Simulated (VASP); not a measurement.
Given:

```xyz
28
Lattice="8.1125 0.0000 0.0000 0.0000 7.6539 0.0000 0.0000 0.0000 31.6997" Properties=species:S:1:pos:R:3 pbc="T T T"
Ag     0.8786     0.2437     9.4749
Ag     7.2339     4.0707     9.4749
Ag     5.5158     7.5817    11.0351
Ag     2.5967     3.7548    11.0351
Ag     1.3641     7.6185    13.4799
Ag     6.7484     3.7916    13.4799
Ag     5.4211     7.6385    15.8498
Ag     2.6915     3.8116    15.8498
Ag     1.3641     7.6185    18.2198
Ag     6.7484     3.7916    18.2198
Ag     5.5158     7.5817    20.6646
Ag     2.5967     3.7548    20.6646
Ag     0.8786     0.2437    22.2247
Ag     7.2339     4.0707    22.2247
I      1.4369     2.8270     8.6424
I      6.6757     6.6539     8.6424
I      5.3732     2.8160    11.1577
I      2.7393     6.6429    11.1577
I      1.3586     2.8463    13.4833
I      6.7539     6.6732    13.4833
I      5.4081     2.8564    15.8498
I      2.7045     6.6834    15.8498
I      1.3586     2.8463    18.2164
I      6.7539     6.6732    18.2164
I      5.3732     2.8160    20.5419
I      2.7393     6.6429    20.5419
I      1.4369     2.8270    23.0573
I      6.6757     6.6539    23.0573
```

Method: PBE GGA, VASP's PBE PAW potentials (set 64) (plane waves; VASP). Numerical set-up: PREC = Normal, LREAL = Auto, 400 eV cut-off, 3×3×1 Γ-centred mesh, Gaussian smearing of 0.050 eV, potentials Ag I.

Unless said otherwise, spin-orbit coupling is left out, though it shifts the bands of the heavy elements here.

**Question.** Estimate the energy per atom (σ→0), band gap (on the k-mesh) with the smallest direct gap where there is one.

**Answer.** 
```
Item                                         Result
-----------------------------------  --------------
band gap (on the k-mesh)                    1.73 eV
smallest direct gap (on the k-mesh)         1.73 eV
energy per atom (σ→0)                -2.377 eV/atom
```

Only differences to runs with the same potentials and settings are physical.

The cell is a thin slab with vacuum, built from AgI (wurtzite): (110) face.
